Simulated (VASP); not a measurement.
Write the native input for VASP 6.6.1 that does the following.

```
Task                   : single point
Functional             : PBE
Potentials or basis    : VASP PAW PBE potentials, release 64 (Ba_sv, Au, Sb)
Cutoff                 : 520 eV
k mesh                 : 3 × 2 × 2
Occupations            : gaussian, width 0.1 eV
Spin                   : no spin polarisation
Dipole correction      : no
Further INCAR settings : ALGO = Fast; EDIFF = 1e-06; NBANDS = 35
```

The structure of BaSbAu lies in POSCAR:

```
BaSbAu
1.0
    4.7497120000      0.0000000000      0.0000000000
    0.0807340000      9.3359470000      0.0000000000
    0.0000000000      0.0000000000     11.2095090000
Ba Au Sb
2 2 2
Direct
    0.4464516502      0.0097881875      0.3286008335
    0.4386576927      0.5275880422      0.2987522469
    0.9296335020      0.2441548779      0.1843004899
    0.3796923259      0.7530631868      0.0592177588
    0.9100449395      0.7446011637      0.1939726352
    0.4589670779      0.2491089549      0.0572225777
```

The cell was built by a generator and needn't be a form met in nature.

These files were run (other wordings do the same):

INCAR

```
  PREC = Accurate
  ENCUT = 520
  EDIFF = 1E-6
  ISMEAR = 0
  SIGMA = 0.1
  LREAL = False
  LASPH = True
  NELM = 60
  ALGO = Fast
  ISIF = 2
  LWAVE = False
  LCHARG = False
  GGA = PE
  NBANDS = 35
```

KPOINTS

```
regular mesh
0
Gamma
  3 2 2
```

Potentials or basis: VASP PAW PBE potentials, release 64 (Ba_sv, Au, Sb).

Launch:

```sh
$ cat potpaw_PBE.64/Ba_sv/POTCAR potpaw_PBE.64/Au/POTCAR potpaw_PBE.64/Sb/POTCAR > POTCAR
$ mpirun -np 1 vasp_std > vasp.out
```

It gave:

- Largest force: 1.302 eV/Å
- Band gap on the k mesh: none (metal or under the smearing width)

Caveat: the k mesh is coarse (spacing up to 0.44 Å⁻¹), so the values aren't converged.

Wall time 2.4 min on 1 thread of Intel(R) Xeon(R) 6975P-C (Granite Rapids), on a shared host, peak memory 0.56 GiB.
